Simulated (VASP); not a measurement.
Method: modified Becke-Johnson potential (mBJ), VASP's LDA PAW potentials (set 64) (plane waves; VASP 6.6.1).

VASP ran on this input.

File KPOINTS_OPT:
```
k-points along high-symmetry lines
15
Line-mode
Reciprocal
  0.000000   0.000000   0.000000 ! GAMMA
  0.500000   0.500000   0.000000 ! S

  0.000000   0.000000   0.000000 ! GAMMA
  0.000000   0.000000   0.500000 ! Z

  0.000000   0.000000   0.000000 ! GAMMA
  0.500000   0.000000   0.000000 ! X

  0.000000   0.000000   0.000000 ! GAMMA
  0.000000   0.500000   0.000000 ! Y

  0.000000   0.000000   0.000000 ! GAMMA
  0.500000   0.000000   0.500000 ! U

  0.000000   0.000000   0.000000 ! GAMMA
  0.000000   0.500000   0.500000 ! T

  0.500000   0.500000   0.000000 ! S
  0.500000   0.500000   0.500000 ! R

  0.000000   0.000000   0.500000 ! Z
  0.500000   0.500000   0.500000 ! R
```

POSCAR:
```
Si
1
    5.4305479202     0.0000000000     0.0000000000
    0.0000000000     3.8285099448     0.0000000000
    0.0000000000     0.0000000000     3.8158007410
Si
4
Direct
  0.9998000186   0.0000000000   0.0000000000
  0.2501999814   0.0000000000   0.5000000000
  0.4998000186   0.5000000000   0.5000000000
  0.7501999814   0.5000000000   0.0000000000
```

### KPOINTS
```
Automatic
0
gamma
4 6 6
0 0 0
```

**INCAR**
```
# general
SYSTEM  = Si
PREC    = Accurate
ENCUT   = 400
LREAL   = .FALSE.
LASPH   = .TRUE.

# electronic loop
EDIFF   = 1E-6
NELM    = 200
ALGO    = Normal
LMIXTAU = .TRUE.

# smearing
ISMEAR  = 0
SIGMA   = 0.05

# functional
METAGGA = MBJ

# ions
ISIF    = 0

# output
LWAVE   = .FALSE.
LCHARG  = .FALSE.
LORBIT  = 11
```

POTCAR, in this order: Si (LDA.64 set). Program: vasp_std. Read from the step before: WAVECAR.

What VASP printed:

### OSZICAR
```
       N       E                     dE             d eps       ncg     rms          rms(c)
DAV:   1    -0.295469099234E+02   -0.29547E+02   -0.39000E+00  1152   0.203E+01    0.357E+00
DAV:   2    -0.294220600087E+02    0.12485E+00   -0.56756E-01  1168   0.638E+00    0.235E+00
DAV:   3    -0.289531968729E+02    0.46886E+00   -0.36893E-02  1372   0.157E+00    0.117E+00
DAV:   4    -0.284313216691E+02    0.52188E+00   -0.81058E-02  1184   0.199E+00    0.227E-01
DAV:   5    -0.284132424093E+02    0.18079E-01   -0.20340E-02  1184   0.104E+00    0.282E-01
DAV:   6    -0.282760556355E+02    0.13719E+00   -0.13412E-02  1208   0.835E-01    0.151E-01
DAV:   7    -0.283161809088E+02   -0.40125E-01   -0.22325E-02  1184   0.106E+00    0.133E-01
DAV:   8    -0.282538754359E+02    0.62305E-01   -0.16318E-03  1240   0.315E-01    0.219E-02
DAV:   9    -0.282605565478E+02   -0.66811E-02   -0.44229E-04  1308   0.171E-01    0.158E-02
DAV:  10    -0.282526044074E+02    0.79521E-02   -0.33722E-05  1312   0.410E-02    0.818E-03
DAV:  11    -0.282556656009E+02   -0.30612E-02   -0.32360E-05  1264   0.402E-02    0.336E-03
DAV:  12    -0.282540616197E+02    0.16040E-02   -0.20416E-06   972   0.144E-02    0.194E-03
DAV:  13    -0.282547535299E+02   -0.69191E-03   -0.59144E-07   704   0.650E-03    0.701E-04
DAV:  14    -0.282545502310E+02    0.20330E-03   -0.26688E-07   680   0.484E-03    0.866E-04
DAV:  15    -0.282545691679E+02   -0.18937E-04   -0.57119E-08   672   0.232E-03    0.794E-04
DAV:  16    -0.282547770248E+02   -0.20786E-03   -0.12988E-08   652   0.116E-03    0.337E-04
DAV:  17    -0.282549081154E+02   -0.13109E-03   -0.10672E-08   644   0.996E-04    0.227E-04
DAV:  18    -0.282550209300E+02   -0.11281E-03   -0.24965E-09   648   0.468E-04    0.173E-05
DAV:  19    -0.282550531803E+02   -0.32250E-04   -0.15710E-09   632   0.339E-04    0.377E-05
DAV:  20    -0.282550942266E+02   -0.41046E-04   -0.34252E-10   636   0.178E-04    0.110E-04
DAV:  21    -0.282550570607E+02    0.37166E-04   -0.23013E-10   628   0.127E-04    0.253E-05
DAV:  22    -0.282550498030E+02    0.72577E-05   -0.88208E-11   636   0.747E-05    0.156E-05
DAV:  23    -0.282550443797E+02    0.54233E-05   -0.11836E-11   632   0.302E-05    0.826E-06
DAV:  24    -0.282550392700E+02    0.51097E-05   -0.55676E-12   624   0.221E-05    0.365E-06
DAV:  25    -0.282550364096E+02    0.28604E-05   -0.79069E-12   616   0.224E-05    0.291E-06
DAV:  26    -0.282550399791E+02   -0.35694E-05   -0.21389E-12   612   0.110E-05    0.531E-06
DAV:  27    -0.282550382162E+02    0.17628E-05   -0.61201E-14   612   0.675E-06    0.641E-07
DAV:  28    -0.282550384726E+02   -0.25636E-06   -0.14378E-12   612   0.343E-06
   1 F= -.28255038E+02 E0= -.28255038E+02  d E =-.246639E-13
       N       E                     dE             ncg
       N       E                     dE             ncg
       N       E                     dE             ncg
```

OUTCAR:
```
------------------------ aborting loop because EDIFF is reached ----------------------------------------
  volume of cell :       79.33
      direct lattice vectors                 reciprocal lattice vectors
     5.430547920  0.000000000  0.000000000     0.184143481  0.000000000  0.000000000
     0.000000000  3.828509945  0.000000000     0.000000000  0.261198224  0.000000000
     0.000000000  0.000000000  3.815800741     0.000000000  0.000000000  0.262068192
 POSITION                                       TOTAL-FORCE (eV/Angst)
 -----------------------------------------------------------------------------------
      5.42946      0.00000      0.00000         0.036210      0.000000      0.000000
      1.35872      0.00000      1.90790        -0.036210      0.000000      0.000000
      2.71419      1.91425      1.90790         0.036210     -0.000000      0.000000
      4.07400      1.91425      0.00000        -0.036210     -0.000000      0.000000
 -----------------------------------------------------------------------------------
    total drift:                               -0.000000     -0.000000      0.000000
  FREE ENERGIE OF THE ION-ELECTRON SYSTEM (eV)
  ---------------------------------------------------
  free  energy   TOTEN  =       -28.2550384726 eV

  energy  without entropy=      -28.2550384726  energy(sigma->0) =      -28.25503847

     CMBJ =    1.0000

     CMBJA=   -0.0120

     CMBJB=    1.0230

     CMBJE=    0.5000

    CMBJ =    1.1331

 total charge

# of ion       s       p       d       tot
------------------------------------------
    1        0.674   0.939   0.000   1.613
    2        0.674   0.939   0.000   1.613
    3        0.674   0.939   0.000   1.613
    4        0.674   0.939   0.000   1.613
--------------------------------------------------
tot          2.697   3.754   0.000   6.451
```
(Selected blocks of OUTCAR.)

File OUTCAR:
```
 val. band max:        5.5770813307   @ k =   0.0000   0.0000   0.0000

 cond. band min:       6.8645387328   @ k =   0.2500   0.0000   0.0000


 Fermi energy:         5.8158143105

 k-point     1 :       0.0000    0.0000    0.0000
  band No.  band energies     occupation
      1      -6.2716      2.00000
      2      -2.1462      2.00000
      3      -2.1315      2.00000
      4       2.8151      2.00000
      5       2.8584      2.00000
      6       5.5269      2.00000
      7       5.5461      2.00000
      8       5.5771      2.00000
      9       6.9533      0.00000
     10       7.0015      0.00000
     11       8.7380      0.00000
     12       8.7764      0.00000

 k-point     2 :       0.2500    0.0000    0.0000
  band No.  band energies     occupation
      1      -5.9998      2.00000
      2      -3.8855      2.00000
      3      -0.0658      2.00000
      4       3.0605      2.00000
      5       3.1032      2.00000
      6       4.3165      2.00000
      7       4.8217      2.00000
      8       4.8578      2.00000
      9       6.8645      0.00000
     10       7.8223      0.00000
     11       8.2318      0.00000
     12       9.8234      0.00000

 k-point     3 :       0.5000    0.0000    0.0000
  band No.  band energies     occupation
      1      -5.1937      2.00000
      2      -5.1937      2.00000
      3       2.1670      2.00000
      4       2.1670      2.00000
      5       3.7722      2.00000
      6       3.7722      2.00000
      7       3.8128      2.00000
      8       3.8128      2.00000
      9       7.3634      0.00000
     10       7.3634      0.00000
     11       9.4289      0.00000
     12       9.4289      0.00000

 k-point     4 :       0.0000    0.1667    0.0000
  band No.  band energies     occupation
      1      -6.0297      2.00000
      2      -2.2921      2.00000
      3      -1.8670      2.00000
      4       1.9106      2.00000
      5       3.0479      2.00000
      6       4.0861      2.00000
...
```

mBJ is a potential without an energy functional, so only the levels count.

The compound is Si in the diamond structure. This cell is a slightly strained, orthorhombic one that models a (110) film as a periodic bulk crystal. The band edges printed above are those of the 4×6×6 mesh alone; along the lines of KPOINTS_OPT the conduction band minimum lies lower, at 6.7867 eV on Γ–T, for a gap of 1.21 eV.
